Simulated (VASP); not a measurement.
# A VASP study of GdPIr (vdW-DF-cx): structure first, properties next, part 5 of 6

What structure does GdPIr take at this level, and what are its properties? The cell is invented: it takes the structure of a Materials Project entry for GdPPt (space group 187 there), with some of its atoms replaced by other elements, volume scaled by an estimate. It may not be a known or stable phase.

VASP 6.6.1, plane waves and PAW; the level of theory is named at each step.

Still holding for the runs below: The cell holds one magnetic atom, so no antiferromagnetic order fits into it. Without U or exact exchange the f electrons of Gd come out too delocalised, which can shrink the cell and pin f bands at the Fermi level. Spin-orbit coupling is off here; with elements this heavy it splits and shifts levels by tenths of an eV or more.

So far, moment of the cell, from the last line of the log (μB): step 3 (relaxing cell and atoms (vdW-DF-cx)) 6.98; step 6 (total and projected DOS (vdW-DF-cx)) 6.94. The relaxed cell has a = 4.063, c = 3.926 Å (conventional setting).

## Step 7: Optical spectrum (vdW-DF-cx)

Level of this step: vdW-DF-cx, spin-polarised from a ferromagnetic start; plane waves and PAW (Ir, Gd, P); invented cell (VASP).

LOPTICS sums transitions from filled to empty bands. NBANDS is raised for it.

INCAR

```
SYSTEM = GdPIr
PREC = Accurate
ENCUT = 450
EDIFF = 1E-06
NELM = 100
ISMEAR = -1
SIGMA = 0.05
LREAL = .FALSE.
ALGO = Normal
GGA = CX
AGGAC = 0
LUSE_VDW = .TRUE.
LASPH = .TRUE.
NBANDS = 40
ISPIN = 2
MAGMOM = 0.004 6.747 -0.017
LMAXMIX = 6
LORBIT = 11
LWAVE = .FALSE.
LCHARG = .FALSE.
LOPTICS = .TRUE.
NEDOS = 1500
CSHIFT = 0.1
```

POSCAR

```
GdPIr
1.0
    4.0626492480     -0.0000000029      0.0000000000
   -2.0313241289      3.5183571954      0.0000000000
    0.0000000000      0.0000000000      3.9264200280
Ir Gd P
1 1 1
Direct
    0.3333333300      0.6666666700      0.5000000000
    0.0000000000      0.0000000000      0.0000000000
    0.6666666700      0.3333333300      0.5000000000
```

KPOINTS

```
Automatic mesh
0
Gamma
11 11 10
0 0 0
```

The projector-augmented-wave data sets are Ir, Gd and P (PBE family, release 64).

Run with:

```bash
$ mpirun -np 1 vasp_std
```

The program printed:

```text
[... set-up lines as in an earlier step ...]
 entering main loop
       N       E                     dE             d eps       ncg     rms          rms(c)
DAV:   1     0.200350066607E+03    0.20035E+03   -0.96751E+03 23616   0.340E+03
DAV:   2     0.697832819915E+01   -0.19337E+03   -0.16312E+03 23576   0.488E+02
DAV:   3    -0.169315573052E+02   -0.23910E+02   -0.22762E+02 21648   0.923E+01
DAV:   4    -0.202049293778E+02   -0.32734E+01   -0.32186E+01 28272   0.239E+01
DAV:   5    -0.205996822526E+02   -0.39475E+00   -0.39294E+00 24144   0.671E+00    0.472E+01
DAV:   6    -0.196167519282E+02    0.98293E+00   -0.12332E+01 23160   0.114E+02    0.874E+01
DAV:   7    -0.212902475462E+02   -0.16735E+01   -0.11541E+00 25208   0.118E+01    0.691E+01
DAV:   8    -0.220428616777E+02   -0.75261E+00   -0.56679E-01 23664   0.192E+01    0.305E+01
DAV:   9    -0.222388849990E+02   -0.19602E+00   -0.46439E-01 26688   0.988E+00    0.115E+01
DAV:  10    -0.222386939033E+02    0.19110E-03   -0.48975E-02 28080   0.446E+00    0.874E+00
DAV:  11    -0.222403708279E+02   -0.16769E-02   -0.11754E-02 27472   0.337E+00    0.490E+00
DAV:  12    -0.222413806553E+02   -0.10098E-02   -0.13360E-02 25840   0.397E+00    0.369E+00
DAV:  13    -0.222393705046E+02    0.20102E-02   -0.49276E-03 26408   0.251E+00    0.114E+00
DAV:  14    -0.222394441603E+02   -0.73656E-04   -0.73411E-04 26776   0.322E-01    0.103E+00
DAV:  15    -0.222394382161E+02    0.59442E-05   -0.13418E-04 25520   0.429E-02    0.323E-01
DAV:  16    -0.222394177746E+02    0.20441E-04   -0.30502E-05 27448   0.872E-02    0.187E-01
DAV:  17    -0.222394140772E+02    0.36974E-05   -0.82882E-06 25472   0.301E-02    0.809E-02
DAV:  18    -0.222394143361E+02   -0.25889E-06   -0.26650E-06 17808   0.590E-02
   1 F= -.22239414E+02 E0= -.22232023E+02  d E =-.147825E-01  mag=     6.9820
 optical routines
 imaginary and real dielectric function
 recalculating local potential from charge density
 direction            1
 direction            2
 direction            3
```

The job ended after 5.5 min (1 MPI rank of AMD EPYC 9R45, shared host; peak memory 0.85 GiB).

OUTCAR, selected parts (step 7):

```text
   k-points           NKPTS =     96   k-points in BZ     NKDIM =     96   number of bands    NBANDS=     40

   NELECT =      32.0000    total number of electrons

 E-fermi :   6.4490

 spin component 1
 k-point     1 :       0.0000    0.0000    0.0000
  band No.  band energies     occupation
    ...
     14       2.5356      1.00000
     15       2.6733      1.00000
     16       4.3861      1.00000
     17       4.3861      1.00000
     18       5.1512      1.00000
     19       6.5279      0.17099
     20       7.1119      0.00000
     21       7.1119      0.00000
     22       9.8977      0.00000
     23       9.8977      0.00000
    ...

 k-point     2 :       0.0909   -0.0000    0.0000
  band No.  band energies     occupation
    ...
     14       2.5409      1.00000
     15       2.7352      1.00000
     16       4.2278      1.00000
     17       4.3296      1.00000
     18       5.2062      1.00000
     19       6.4508      0.49086
     20       7.1260      0.00000
     21       7.1762      0.00000
     22       9.8543      0.00000
     23       9.9976      0.00000
    ...

  Total       -0.0018120     -0.0018120      0.0592692     -0.0000000     -0.0000000      0.0000000
  in kB       -0.0517281     -0.0517281      1.6919725     -0.0000000     -0.0000000      0.0000000
  external PRESSURE =       0.5295054 kB  Pullay stress =       0.0000000 kB

 POSITION                                       TOTAL-FORCE (eV/Angst)
 -----------------------------------------------------------------------------------
      0.00000      2.34557      1.96321        -0.000000     -0.000000      0.000000
      0.00000      0.00000      0.00000         0.000000     -0.000000      0.000000
      2.03132      1.17279      1.96321        -0.000000      0.000000      0.000000
 -----------------------------------------------------------------------------------
    total drift:                               -0.000001     -0.000002     -0.000000

  FREE ENERGIE OF THE ION-ELECTRON SYSTEM (eV)
  ---------------------------------------------------
  free  energy   TOTEN  =       -22.2394143361 eV

  energy  without entropy=      -22.2246318517  energy(sigma->0) =      -22.23202309

Total vdW correction in eV:      4.7296838

Total vdW correction in eV:      4.7296838

 plasma frequency squared (from intraband transitions) (eV^2)
  --------------------------------------------------------------------------------------
         NaN         NaN         NaN
         NaN         NaN         NaN
         NaN         NaN         NaN

 magnetization (x)
# of ion       s       p       d       f       tot
--------------------------------------------------
    1       -0.008   0.012  -0.003   0.000   0.002
    2       -0.003  -0.071   0.063   6.761   6.749
    3       -0.004  -0.013   0.000   0.000  -0.017
--------------------------------------------------
tot         -0.015  -0.072   0.060   6.761   6.734

[... 7 parts as in an earlier step ...]

[... 14 further parts left out ...]
```

These are independent-particle spectra without excitons or local fields, and fine structure depends on the mesh and on CSHIFT. The intraband (Drude) part is not in this spectrum.

Numbers from this step:

* SCF cycles: 18
* bands: 40
* free energy (TOTEN): -22.24 eV
* Fermi energy: 6.449 eV
* pressure: 0.05295 GPa
* moment of the cell, from the last line of the log: 6.982 μB

The imaginary dielectric function has structure finer than the step of the table below, so its rows give means over 1 eV, whole bins alone (the curve runs from 0 to 25.0 eV). Peaks (eV: height): xx 0.9: 43.2; zz 1.5: 26.2.

Table of imaginary dielectric function by photon energy; means over each step:

| photon energy (eV) | xx | zz |
| --- | --- | --- |
| 1 | 32.3 | 12.9 |
| 2 | 15.7 | 18.0 |
| 3 | 7.83 | 7.71 |
| 4 | 7.84 | 6.46 |
| 5 | 9.38 | 7.33 |
| 6 | 8.17 | 8.23 |
| 7 | 7.63 | 7.41 |
| 8 | 7.35 | 5.37 |
| 9 | 6.17 | 5.21 |
| 10 | 3.52 | 4.11 |
| 11 | 2.49 | 3.32 |
| 12 | 1.90 | 2.27 |
| 13 | 1.43 | 1.96 |
| 14 | 1.19 | 1.39 |
| 15 | 1.10 | 1.37 |
| 16 | 0.953 | 1.25 |
| 17 | 0.652 | 1.20 |
| 18 | 0.569 | 1.08 |
| 19 | 0.566 | 0.827 |
| 20 | 0.648 | 0.743 |
| 21 | 0.735 | 0.831 |
| 22 | 0.797 | 0.942 |
| 23 | 0.727 | 0.861 |
| 24 | 1.16 | 1.04 |

The real dielectric function by photon energy:

| photon energy (eV) | xx | zz |
| --- | --- | --- |
| 0.0 | 42.3 | 23.0 |
| 0.5 | 50.9 | 24.7 |
| 1.0 | 14.4 | 28.7 |
| 1.5 | 3.52 | 16.0 |
| 2.0 | 0.648 | 4.06 |
| 2.5 | 2.15 | 1.41 |
| 3.0 | 1.65 | 1.91 |
| 3.5 | 5.04 | 4.04 |
| 4.0 | 6.01 | 4.72 |
| 4.5 | 5.20 | 4.68 |
| 5.0 | 2.97 | 3.99 |
| 5.5 | 2.03 | 3.90 |
| 6.0 | 1.67 | 3.03 |
| 6.5 | 1.10 | 1.39 |
| 7.0 | 0.556 | 0.0318 |
| 7.5 | 0.0271 | -0.543 |
| 8.0 | -0.469 | -0.553 |
| 8.5 | -1.55 | 0.0908 |
| 9.0 | -2.64 | -0.212 |
| 9.5 | -3.33 | -1.17 |
| 10.0 | -2.91 | -1.39 |
| 10.5 | -2.27 | -1.15 |
| 11.0 | -1.88 | -1.45 |
| 11.5 | -1.78 | -1.57 |
| 12.0 | -1.52 | -0.822 |
| 12.5 | -1.36 | -0.862 |
| 13.0 | -1.06 | -0.924 |
| 13.5 | -0.901 | -0.833 |
| 14.0 | -0.756 | -0.573 |
| 14.5 | -0.555 | -0.267 |
| 15.0 | -0.484 | -0.279 |
| 15.5 | -0.404 | -0.153 |
| 16.0 | -0.425 | -0.173 |
| 16.5 | -0.359 | 0.0172 |
| 17.0 | -0.196 | -0.112 |
| 17.5 | -0.0399 | -0.00749 |
| 18.0 | 0.115 | 0.0195 |
| 18.5 | 0.219 | -0.0604 |
| 19.0 | 0.295 | -0.00392 |
| 19.5 | 0.398 | 0.180 |
| 20.0 | 0.623 | 0.319 |
| 20.5 | 0.519 | 0.432 |
| 21.0 | 0.525 | 0.456 |
| 21.5 | 0.576 | 0.507 |
| 22.0 | 0.647 | 0.508 |
| 22.5 | 0.494 | 0.345 |
| 23.0 | 0.775 | 0.614 |
| 23.5 | 0.917 | 0.607 |
| 24.0 | 0.870 | 0.483 |
| 24.5 | 0.586 | 0.523 |

(Part 5 of 6 ends here.)

[Lines on the potential files, build, host, timing and source positions are cut from VASP's logs without a mark.]

[Logs are printed without paths, hosts, clocks, repeated set-up lines and the standing remarks that a program may print on its own settings, such as how far it seeks lower states.]

[Hosts, paths, dates, database ids (printed as entryN), source tags and the programs' standing remarks are cut or masked in the printed files.]

[A measured line is paired with the nearest computed mode of its activity, which favours agreement.]

[In band tables of VASP the shares of atoms and orbitals are scaled to a sum of 1 inside the atoms' spheres.]
